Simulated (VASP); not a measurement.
Output of a VASP run:

OUTCAR:
```
 ion  position               nearest neighbor table
   1  0.000  0.000  0.000-   2 2.86   2 2.86   2 2.86   2 2.86   2 2.86   2 2.86   2 2.86   2 2.86
  LATTYP: Found a simple cubic cell.
 ALAT       =     3.2996105508
 Subroutine PRICEL returns:
 Original cell was already a primitive cell.
 Subroutine GETGRP returns: Found 48 space group operations
The static configuration has the point symmetry O_h .
The dynamic configuration has the point symmetry O_h .
 Subroutine INISYM returns: Found 48 space group operations
 Subroutine IBZKPT returns following result:
 Found     35 irreducible k-points:

 Following reciprocal coordinates:
            Coordinates               Weight
  0.000000  0.000000  0.000000      1.000000
  0.125000  0.000000  0.000000      6.000000
  0.250000  0.000000  0.000000      6.000000
  0.375000  0.000000  0.000000      6.000000
  0.500000  0.000000  0.000000      3.000000
  0.125000  0.125000  0.000000     12.000000
  0.250000  0.125000  0.000000     24.000000
  0.375000  0.125000  0.000000     24.000000
  0.500000  0.125000  0.000000     12.000000
  0.250000  0.250000  0.000000     12.000000
  0.375000  0.250000  0.000000     24.000000
  0.500000  0.250000  0.000000     12.000000
  0.375000  0.375000  0.000000     12.000000
  0.500000  0.375000  0.000000     12.000000
  0.500000  0.500000  0.000000      3.000000
  0.125000  0.125000  0.125000      8.000000
  0.250000  0.125000  0.125000     24.000000
  0.375000  0.125000  0.125000     24.000000
  0.500000  0.125000  0.125000     12.000000
  0.250000  0.250000  0.125000     24.000000
  0.375000  0.250000  0.125000     48.000000
  0.500000  0.250000  0.125000     24.000000
  0.375000  0.375000  0.125000     24.000000
  0.500000  0.375000  0.125000     24.000000
  0.500000  0.500000  0.125000      6.000000
  0.250000  0.250000  0.250000      8.000000
  0.375000  0.250000  0.250000     24.000000
  0.500000  0.250000  0.250000     12.000000
  0.375000  0.375000  0.250000     24.000000
  0.500000  0.375000  0.250000     24.000000
  0.500000  0.500000  0.250000      6.000000
  0.375000  0.375000  0.375000      8.000000
  0.500000  0.375000  0.375000     12.000000
  0.500000  0.500000  0.375000      6.000000
  0.500000  0.500000  0.500000      1.000000
   k-points           NKPTS =     35   k-points in BZ     NKDIM =     35   number of bands    NBANDS=     14
   number of dos      NEDOS =    301   number of ions     NIONS =      2
   total plane-waves  NPLWV =  13824
   dimension x,y,z NGX =    24 NGY =   24 NGZ =   24
   dimension x,y,z NGXF=    48 NGYF=   48 NGZF=   48
   ions per type =               1   1
   PREC   = accura    normal or accurate (medium, high low for compatibility)
   ISTART =      0    job   : 0-new  1-cont  2-samecut
   ICHARG =      2    charge: 1-file 2-atom 10-const
   ISPIN  =      1    spin polarized calculation?
   LNONCOLLINEAR =      F non collinear calculations
   LSORBIT =      F    spin-orbit coupling
   INIWAV =      1    electr: 0-lowe 1-rand  2-diag
   ENCUT  =  500.0 eV  36.75 Ry    6.06 a.u.   6.02  6.02  6.02*2*pi/ulx,y,z
   NELM   =    100;   NELMIN=  2; NELMDL= -5     # of ELM steps
   EDIFF  = 0.1E-05   stopping-criterion for ELM
   LREAL  =      F    real-space projection
   NLSPLINE    = F    spline interpolate recip. space projectors
   LMAXMIX     =    4 max onsite mixed and CHGCAR
   VOSKOWN=      0    Vosko Wilk Nusair interpolation
   EDIFFG = -.2E-01   stopping-criterion for IOM
   NSW    =     40    number of steps for IOM
   NBLOCK =      1;   KBLOCK =     40    inner block; outer block
   IBRION =      2    ionic relax: 0-MD 1-quasi-New 2-CG
   NFREE  =      1    steps in history (QN), initial steepest desc. (CG)
   ISIF   =      3    stress and relaxation
   ISYM   =      2    0-nonsym 1-usesym 2-fastsym
   TEIN   =    0.0    initial temperature
   TEBEG  =    0.0;   TEEND  =   0.0 temperature during run
   SMASS  =  -3.00    Nose mass-parameter (am)
...
```

**OSZICAR**
```
...
DAV:   2    -0.348234901468E+01   -0.10162E+03   -0.98964E+02  1208   0.272E+02
DAV:   3    -0.619486151079E+01   -0.27125E+01   -0.27101E+01  1148   0.422E+01
DAV:   4    -0.621038201835E+01   -0.15521E-01   -0.15520E-01  1184   0.371E+00
DAV:   5    -0.621055045246E+01   -0.16843E-03   -0.16843E-03  1160   0.370E-01    0.107E+01
DAV:   6    -0.604333464030E+01    0.16722E+00   -0.34769E-01  1046   0.509E+00    0.666E+00
DAV:   7    -0.603315466545E+01    0.10180E-01   -0.97223E-02  1130   0.235E+00    0.192E+00
DAV:   8    -0.603072541812E+01    0.24292E-02   -0.16486E-02  1034   0.113E+00    0.110E-01
DAV:   9    -0.603069025970E+01    0.35158E-04   -0.69943E-04  1112   0.254E-01    0.504E-02
DAV:  10    -0.603068257066E+01    0.76890E-05   -0.12213E-04  1034   0.102E-01    0.176E-02
DAV:  11    -0.603068141591E+01    0.11547E-05   -0.13309E-05  1070   0.305E-02    0.101E-02
DAV:  12    -0.603068145435E+01   -0.38439E-07   -0.72713E-07   552   0.786E-03
   1 F= 0.40592910E+01 E0= 0.40592910E+01  d E =0.405929E+01
       N       E                     dE             d eps       ncg     rms          rms(c)
DAV:   1    -0.153837258946E+02   -0.93530E+01   -0.21684E+02   986   0.145E+02    0.284E+01
DAV:   2    -0.446761421312E+01    0.10916E+02   -0.24859E+01   986   0.613E+01    0.842E+00
DAV:   3    -0.312391701204E+01    0.13437E+01   -0.32494E+00  1058   0.203E+01    0.375E+00
DAV:   4    -0.309334274308E+01    0.30574E-01   -0.15859E-01  1082   0.409E+00    0.221E+00
DAV:   5    -0.309472469739E+01   -0.13820E-02   -0.24668E-02  1064   0.161E+00    0.453E-01
DAV:   6    -0.309544466892E+01   -0.71997E-03   -0.18926E-03  1178   0.431E-01    0.162E-01
DAV:   7    -0.309543042939E+01    0.14240E-04   -0.12455E-04  1010   0.969E-02    0.655E-02
DAV:   8    -0.309545237052E+01   -0.21941E-04   -0.16189E-05  1016   0.646E-02    0.161E-02
DAV:   9    -0.309545196441E+01    0.40611E-06   -0.45631E-06  1016   0.188E-02
   2 F= 0.46821620E+01 E0= 0.46828262E+01  d E =0.622871E+00
       N       E                     dE             d eps       ncg     rms          rms(c)
DAV:   1    -0.109177406782E+02   -0.78223E+01   -0.11023E+02   980   0.119E+02    0.143E+01
DAV:   2    -0.629100520045E+01    0.46267E+01   -0.80145E+00   980   0.280E+01    0.775E+00
DAV:   3    -0.545931458138E+01    0.83169E+00   -0.25211E+00   986   0.165E+01    0.621E+00
DAV:   4    -0.543618632605E+01    0.23128E-01   -0.69512E-02  1082   0.256E+00    0.160E+00
DAV:   5    -0.543220867180E+01    0.39777E-02   -0.10386E-02  1094   0.128E+00    0.106E-01
DAV:   6    -0.543224223231E+01   -0.33561E-04   -0.62461E-04  1058   0.227E-01    0.414E-02
DAV:   7    -0.543224326428E+01   -0.10320E-05   -0.10236E-05  1058   0.363E-02    0.171E-02
DAV:   8    -0.543224325108E+01    0.13197E-07   -0.23475E-06   768   0.144E-02
   3 F= 0.39169190E+01 E0= 0.39169190E+01  d E =-.142372E+00
       N       E                     dE             d eps       ncg     rms          rms(c)
DAV:   1    -0.539605067519E+01    0.36193E-01   -0.60542E-02   998   0.257E+00    0.344E-01
DAV:   2    -0.539333344135E+01    0.27172E-02   -0.51682E-03   986   0.777E-01    0.149E-01
DAV:   3    -0.539290887504E+01    0.42457E-03   -0.15137E-03   980   0.418E-01    0.101E-01
DAV:   4    -0.539290255459E+01    0.63204E-05   -0.49497E-05  1040   0.640E-02    0.167E-02
DAV:   5    -0.539290181073E+01    0.74386E-06   -0.48572E-06  1034   0.266E-02
   4 F= 0.39163970E+01 E0= 0.39163970E+01  d E =-.142894E+00
```

OUTCAR:
```
------------------------ aborting loop because EDIFF is reached ----------------------------------------
  FORCE on cell =-STRESS in cart. coord.  units (eV):
  Direction    XX          YY          ZZ          XY          YZ          ZX
  --------------------------------------------------------------------------------------
  Total        9.2853100      9.2853100      9.2853100      0.0000000      0.0000000     -0.0000000
  in kB      448.8404127    448.8404127    448.8404127      0.0000000      0.0000000     -0.0000000
  external PRESSURE =      -1.1595873 kB  Pullay stress =     450.0000000 kB
  volume of cell :       33.14
      direct lattice vectors                 reciprocal lattice vectors
     3.212218011  0.000000000  0.000000000     0.311311373  0.000000000 -0.000000000
     0.000000000  3.212218011  0.000000000     0.000000000  0.311311373  0.000000000
     0.000000000  0.000000000  3.212218011    -0.000000000  0.000000000  0.311311373
  FREE ENERGIE OF THE ION-ELECTRON SYSTEM (eV)
  ---------------------------------------------------
  free  energy   TOTEN  =        -5.3929018107 eV

  energy  without entropy=       -5.3929018107  energy(sigma->0) =       -5.39290181
  enthalpy is  TOTEN    =         3.9163969842 eV   P V=        9.3092987949

 reached required accuracy - stopping structural energy minimisation
```
(Selected blocks of OUTCAR.)

### POSCAR
```
TlCl
1
    3.2996105508     0.0000000000     0.0000000000
   -0.0000000000     3.2996105508     0.0000000000
    0.0000000000    -0.0000000000     3.2996105508
Tl Cl
1 1
Direct
  0.0000000000   0.0000000000   0.0000000000
  0.5000000000   0.5000000000   0.5000000000
```

### Question
Reconstruct the remaining input files.

### Answer
Several could match; the one computed here: the input of the run itself, LDA (Ceperley-Alder, Perdew-Zunger), plane waves, VASP's LDA PAW potentials (set 64).

File KPOINTS:
```
Automatic mesh
0
gamma
 8 8 8
0 0 0
```

**INCAR**
```
SYSTEM  =  TlCl
PREC  =  Accurate; ENCUT  =  500; LREAL  =  .False.
LASPH  =  .True.
EDIFF  =  1E-6; NELM  =  100; ALGO  =  Normal
LMAXMIX  =  4
ISMEAR  =  0; SIGMA  =  0.05
IBRION  =  2; NSW  =  40; ISIF  =  3
EDIFFG  =  -0.02; PSTRESS  =  450
LWAVE  =  .False.; LCHARG  =  .False.
```

POTCAR, in this order: Tl_d Cl (LDA.64 set). Program: vasp_std.

Energy and stress use the plane-wave basis of the starting cell.

The compound is TlCl in the CsCl type structure. This run relaxes it under an external pressure of 45 GPa. Symmetry was kept, so distortions that lower it aren't found.
